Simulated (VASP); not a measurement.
All values below come from PBE GGA, VASP's PBE PAW potentials (set 64) (plane waves; VASP).

The input files of a VASP run:

### INCAR
```
! general
SYSTEM   =  Au slab of Si/Au
PREC     =  Normal
ENCUT    =  350   ! plane-wave cut-off (eV)
LREAL    =  Auto   ! projection in real space or not
LASPH    =  T   ! aspherical one-centre terms
SYMPREC  =  1E-4

! electronic loop
EDIFF    =  1E-6   ! SCF stop (eV)
NELM     =  100   ! most electronic steps
NELMIN   =  4
ALGO     =  Normal   ! blocked Davidson
LMAXMIX  =  6   ! l cut-off of mixed one-centre charges

! smearing
ISMEAR   =  1   ! Methfessel-Paxton
SIGMA    =  0.1   ! width (eV)

! functional
GGA      =  PE   ! PBE

! output
LWAVE    =  F
LCHARG   =  F
LORBIT   =  11   ! lm-projected
LVHAR    =  T

! other
LDIPOL   =  T
IDIPOL   =  3
DIPOL    =  0.5 0.5 0.5
```

**POSCAR**
```
Au slab of Si/Au
22.0667670
  0.3480615896   0.0000000000   0.0000000000
 -0.1740307948   0.3014301551   0.0000000000
  0.0000000000   0.0000000000   1.0000000000
Au
28
Direct
  0.0000000000   0.0000000000   0.3329409550
  0.2380950000   0.0476190000   0.4449600143
  0.1904760000   0.2380950000   0.5550399857
  0.0000000000   0.0000000000   0.6670590450
  0.1428570000   0.4285710000   0.3329409550
  0.3809520000   0.4761900000   0.4449600143
  0.3333330000   0.6666670000   0.5550399857
  0.1428570000   0.4285710000   0.6670590450
  0.2857140000   0.8571430000   0.3329409550
  0.5238100000   0.9047620000   0.4449600143
  0.4761900000   0.0952380000   0.5550399857
  0.2857140000   0.8571430000   0.6670590450
  0.4285710000   0.2857140000   0.3329409550
  0.6666670000   0.3333330000   0.4449600143
  0.6190480000   0.5238100000   0.5550399857
  0.4285710000   0.2857140000   0.6670590450
  0.5714290000   0.7142860000   0.3329409550
  0.8095240000   0.7619050000   0.4449600143
  0.7619050000   0.9523810000   0.5550399857
  0.5714290000   0.7142860000   0.6670590450
  0.7142860000   0.1428570000   0.3329409550
  0.9523810000   0.1904760000   0.4449600143
  0.9047620000   0.3809520000   0.5550399857
  0.7142860000   0.1428570000   0.6670590450
  0.8571430000   0.5714290000   0.3329409550
  0.0952380000   0.6190480000   0.4449600143
  0.0476190000   0.8095240000   0.5550399857
  0.8571430000   0.5714290000   0.6670590450
```

File KPOINTS:
```
Automatic mesh
0
Gamma
4 4 1
0 0 0
```

POTCAR, in this order: Au (PBE.64 set). Program: vasp_std. Read from the step before: WAVECAR.

Task: What will the output report for the number of irreducible k-points (NKPTS), largest plane-wave count, number of space-group operations, FFT grid (NGX, NGY, NGZ)?

Result: 
```yaml
number of irreducible k-points (NKPTS): 4
largest_plane_wave_count: 16778
number_of_space_group_operations: 6
FFT grid (NGX, NGY, NGZ): 36 × 36 × 108
```

The cell is a thin slab with vacuum, built from Au (fcc).
